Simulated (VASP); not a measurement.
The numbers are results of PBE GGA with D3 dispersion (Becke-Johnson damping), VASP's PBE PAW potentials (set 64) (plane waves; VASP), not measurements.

Input for VASP

**KPOINTS**
```
Automatic mesh
0
Gamma
1 1 1
0 0 0
```

### INCAR
```
! general
SYSTEM =Cs atom
PREC   =Normal
ENCUT  =520
LREAL  =.False.
LASPH  =.True.
ISYM   =0

! electronic loop
EDIFF  =1E-6
NELM   =200
ALGO   =All
LMAXMIX=4

! smearing
ISMEAR =0
SIGMA  =0.01

! functional
GGA    =PE
IVDW   =12

! spin
ISPIN  =2
MAGMOM =1
NUPDOWN=1

! output
LWAVE  =.False.
LCHARG =.False.
LORBIT =10
```

POSCAR:
```
Cs atom
1.0
 12.0000000000   0.0000000000   0.0000000000
  0.0000000000  12.5000000000   0.0000000000
  0.0000000000   0.0000000000  13.0000000000
Cs
1
Cartesian
  0.0000000000   0.0000000000   0.0000000000
```

POTCAR, in this order: Cs_sv (PBE.64 set). Program: vasp_gam. Read from the step before: WAVECAR.

What VASP printed:

**OSZICAR**
```
       N       E                     dE             d eps       ncg     rms           ort
SDA:   1    -0.157435706763E+00   -0.15744E+00    0.00000E+00     9   0.390E-07   0.000E+00
SDA:   2    -0.157435720151E+00   -0.13387E-07   -0.19413E-07     9   0.174E-07  -0.199E-07
   1 F= -.16593733E+00 E0= -.16593733E+00  d E =-.214362E-12  mag=     1.0000
```

OUTCAR:
```
------------------------ aborting loop because EDIFF is reached ----------------------------------------
 Edisp (eV)   -0.00850
  FORCE on cell =-STRESS in cart. coord.  units (eV):
  Direction    XX          YY          ZZ          XY          YZ          ZX
  --------------------------------------------------------------------------------------
  Total      -0.12835    -0.09866    -0.07425    -0.00000     0.00000    -0.00000
  in kB      -0.10545    -0.08106    -0.06101    -0.00000     0.00000    -0.00000
  external pressure =       -0.08 kB  Pullay stress =        0.00 kB
  volume of cell :     1950.00
      direct lattice vectors                 reciprocal lattice vectors
    12.000000000  0.000000000  0.000000000     0.083333333  0.000000000  0.000000000
     0.000000000 12.500000000  0.000000000     0.000000000  0.080000000  0.000000000
     0.000000000  0.000000000 13.000000000     0.000000000  0.000000000  0.076923077
 POSITION                                       TOTAL-FORCE (eV/Angst)
 -----------------------------------------------------------------------------------
      0.00000      0.00000      0.00000         0.000005     -0.000003     -0.000001
 -----------------------------------------------------------------------------------
    total drift:                                0.000005     -0.000003     -0.000001
  FREE ENERGIE OF THE ION-ELECTRON SYSTEM (eV)
  ---------------------------------------------------
  free  energy   TOTEN  =        -0.1659373331 eV

  energy  without entropy=       -0.1659373331  energy(sigma->0) =       -0.16593733

 total charge

# of ion       s       p       d       tot
------------------------------------------
    1        1.859   4.675   0.000   6.534

 magnetization (x)

# of ion       s       p       d       tot
------------------------------------------
    1        0.035  -0.016   0.000   0.019
```
(Selected blocks of OUTCAR.)

The atom is in its 6s¹ doublet ground state.

The cell is a free atom in a box. The dispersion energy (Edisp) comes from its periodic images and would vanish for a truly isolated atom.
